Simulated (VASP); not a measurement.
These are LDA (Ceperley-Alder, Perdew-Zunger), VASP's LDA PAW potentials (set 64) (plane waves; VASP) values and carry that method's errors.

VASP input:

File POSCAR:
```
FeS
1
    3.4450000000     0.0000000000     0.0000000000
   -1.7225000000     2.9834580000     0.0000000000
    0.0000000000     0.0000000000     5.7630000000
Fe S
2 2
Direct
  0.0000000000   0.0000000000   0.0000000000
  0.0000000000   0.0000000000   0.5000000000
  0.3333330000   0.6666670000   0.2500000000
  0.6666670000   0.3333330000   0.7500000000
```

### INCAR
```
! general
SYSTEM  = FeS
PREC    = Accurate
ENCUT   = 300
LREAL   = .FALSE.
LASPH   = .TRUE.

! electronic loop
EDIFF   = 1E-6
NELM    = 100
ALGO    = Normal
LMAXMIX = 4

! smearing
ISMEAR  = 0
SIGMA   = 0.136

! spin
ISPIN   = 2
MAGMOM  = 4.0 4.0 0.0 0.0

! ions
ISIF    = 2

! output
LWAVE   = .FALSE.
LCHARG  = .FALSE.
LORBIT  = 11
```

### KPOINTS
```
Regular mesh
0
G
 6 6 3
```

POTCAR, in this order: Fe S (LDA.64 set). Program: vasp_std.

Output of the run:

### OSZICAR
```
       N       E                     dE             d eps       ncg     rms          rms(c)
DAV:   1     0.153072924009E+03    0.15307E+03   -0.88806E+03  1232   0.891E+02
DAV:   2    -0.163676835961E+02   -0.16944E+03   -0.15982E+03  1238   0.253E+02
DAV:   3    -0.307356850299E+02   -0.14368E+02   -0.13377E+02  1574   0.791E+01
DAV:   4    -0.313026511681E+02   -0.56697E+00   -0.56454E+00  1576   0.177E+01
DAV:   5    -0.313242644565E+02   -0.21613E-01   -0.21599E-01  1704   0.303E+00    0.206E+01
DAV:   6    -0.316375839210E+02   -0.31332E+00   -0.32354E+01  1676   0.868E+01    0.266E+01
DAV:   7    -0.284836569001E+02    0.31539E+01   -0.13924E+01  1508   0.649E+01    0.809E+00
DAV:   8    -0.285704418458E+02   -0.86785E-01   -0.12987E+00  1498   0.702E+00    0.364E+00
DAV:   9    -0.285682876336E+02    0.21542E-02   -0.62468E-02  1850   0.329E+00    0.109E+00
DAV:  10    -0.285693366048E+02   -0.10490E-02   -0.10827E-02  1706   0.142E+00    0.833E-01
DAV:  11    -0.285693542344E+02   -0.17630E-04   -0.62997E-03  1868   0.907E-01    0.325E-01
DAV:  12    -0.285696671267E+02   -0.31289E-03   -0.23196E-03  1934   0.498E-01    0.179E-01
DAV:  13    -0.285695330194E+02    0.13411E-03   -0.29931E-04  1412   0.135E-01    0.874E-02
DAV:  14    -0.285695446022E+02   -0.11583E-04   -0.13683E-04  1732   0.141E-01    0.278E-02
DAV:  15    -0.285695405395E+02    0.40628E-05   -0.17329E-05  1540   0.570E-02    0.371E-02
DAV:  16    -0.285695417954E+02   -0.12559E-05   -0.53452E-06  1112   0.379E-02    0.137E-02
DAV:  17    -0.285695430131E+02   -0.12176E-05   -0.28178E-06   892   0.131E-02    0.387E-03
DAV:  18    -0.285695428756E+02    0.13741E-06   -0.35083E-07   724   0.531E-03
   1 F= -.28569543E+02 E0= -.28542804E+02  d E =-.534782E-01  mag=     4.2328
```

**OUTCAR**
```
------------------------ aborting loop because EDIFF is reached ----------------------------------------
  FORCE on cell =-STRESS in cart. coord.  units (eV):
  Direction    XX          YY          ZZ          XY          YZ          ZX
  --------------------------------------------------------------------------------------
  Total       -7.6842365     -7.6842390     -9.0356498      0.0000000     -0.0000000      0.0000000
  in kB     -207.8516755   -207.8517430   -244.4061894      0.0000000     -0.0000000      0.0000000
  external PRESSURE =    -220.0365360 kB  Pullay stress =       0.0000000 kB
  volume of cell :       59.23
      direct lattice vectors                 reciprocal lattice vectors
     3.445000000  0.000000000  0.000000000     0.290275762  0.167590762  0.000000000
    -1.722500000  2.983458000  0.000000000     0.000000000  0.335181524  0.000000000
     0.000000000  0.000000000  5.763000000     0.000000000  0.000000000  0.173520736
 POSITION                                       TOTAL-FORCE (eV/Angst)
 -----------------------------------------------------------------------------------
      0.00000      0.00000      0.00000         0.000000      0.000000     -0.000000
      0.00000      0.00000      2.88150         0.000000      0.000000     -0.000000
     -0.00000      1.98897      1.44075         0.000000     -0.000000     -0.000000
      1.72250      0.99449      4.32225        -0.000000      0.000000      0.000000
 -----------------------------------------------------------------------------------
    total drift:                                0.000000      0.000000      0.000000
  FREE ENERGIE OF THE ION-ELECTRON SYSTEM (eV)
  ---------------------------------------------------
  free  energy   TOTEN  =       -28.5695428756 eV

  energy  without entropy=      -28.5160646958  energy(sigma->0) =      -28.54280379

 total charge

# of ion       s       p       d       tot
------------------------------------------
    1        0.315   0.372   6.297   6.984
    2        0.315   0.372   6.297   6.984
    3        1.332   2.301   0.000   3.633
    4        1.332   2.301   0.000   3.633
--------------------------------------------------
tot          3.294   5.347  12.593  21.234

 magnetization (x)

# of ion       s       p       d       tot
------------------------------------------
    1        0.020   0.017   2.012   2.049
    2        0.020   0.017   2.012   2.049
    3        0.023   0.009   0.000   0.032
    4        0.023   0.009   0.000   0.032
--------------------------------------------------
tot          0.086   0.053   4.024   4.163
```
(Selected blocks of OUTCAR.)

At this cut-off the stress carries a Pulay error, which pulls relaxed volumes low. The moments were started parallel, and other spin orders were not tried in this run.

The structure comes from a measured FeS entry (P6_3/mmc) of the Crystallography Open Database, whose conditions weren't checked. The cell was not relaxed at this level. The k-mesh is coarse (spacing up to 0.36 per Å, 2π included), so the numbers may not be converged in it. The run is one of a series of settings (GGA removed, POTCAR Fe S (LDA.64 set) against the base run), some of them coarse on purpose.
